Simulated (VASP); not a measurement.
VASP runs on Sn (beta) share one base input (PBE GGA, plane waves, VASP's PBE PAW potentials (set 64)) and change the settings named in each case.

KPOINTS:
```
Automatic
0
Gamma
  12 12 12
0 0 0
```

### POSCAR
```
Sn
1
   -2.8635000000     2.8411840000     1.5992990000
    2.8635000000    -2.8411840000     1.5992990000
    2.8635000000     2.8411840000    -1.5992990000
Sn
2
Direct
  0.2500000000   0.7500000000   0.5000000000
 -0.0000000000   0.0056100000   0.0056100000
```

INCAR:
```
# general
SYSTEM  = Sn
PREC    = Accurate
ENCUT   = 400
LREAL   = .False.   # projection in real space or not
LASPH   = .True.

# electronic loop
EDIFF   = 1E-6
NELM    = 100   # most electronic steps
ALGO    = Normal
LMAXMIX = 4

# smearing
ISMEAR  = 1
SIGMA   = 0.1   # width (eV)

# functional
GGA     = PE

# ions
ISIF    = 2   # forces and stress, cell fixed

# output
LWAVE   = .False.
LCHARG  = .False.
```

POTCAR, in this order: Sn_d (PBE.64 set). Program: vasp_std.

| change | E(σ→0) (eV/atom) | pressure (GPa) | largest force (eV/Å) | −TS (eV) | irreducible k-points |
|---|---|---|---|---|---|
| base run | -3.7637 | 5.27 | 0.159 | -0.0002 | 476 |
| KGAMMA = .TRUE., KSPACING = 0.5, KPOINTS file removed | -3.7449 | 5.62 | 0.128 | -0.0005 | 51 |
| KGAMMA = .TRUE., KSPACING = 0.25, KPOINTS file removed | -3.7639 | 5.19 | 0.153 | -0.0001 | 316 |
| KGAMMA = .TRUE., KSPACING = 0.35, KPOINTS file removed | -3.7694 | 5.05 | 0.148 | -0.0005 | 123 |
| KGAMMA = .TRUE., KSPACING = 0.16, KPOINTS file removed | … | … | … | … | 1052 |
| KGAMMA = .TRUE., KSPACING = 0.3, KPOINTS file removed | -3.7643 | 5.18 | 0.193 | -0.0008 | 191 |

Problem. Some entries are withheld; supply them.

Solution. 
- KGAMMA = .TRUE., KSPACING = 0.16, KPOINTS file removed, E(σ→0) (eV/atom): -3.7612
- KGAMMA = .TRUE., KSPACING = 0.16, KPOINTS file removed, pressure (GPa): 5.17
- KGAMMA = .TRUE., KSPACING = 0.16, KPOINTS file removed, largest force (eV/Å): 0.151
- KGAMMA = .TRUE., KSPACING = 0.16, KPOINTS file removed, −TS (eV): 0.0000

Unless said otherwise, spin-orbit coupling is left out, though it shifts the bands of the heavy elements here.

Left out are runs that ran out of time, are held back, or changed the cell or the kind of run, fixed moments of cells without a moment, rows past the twelfth, gaps on odd meshes, pressures of charged cells and columns that move by less than the noise.

The crystal is beta tin, slightly distorted: the cell is strained and one atom is displaced, which lowers the space group from No. 141 to C2/m (No. 12). The forces come from this distortion; in the ideal structure they vanish by symmetry. The cell was not relaxed at this level.
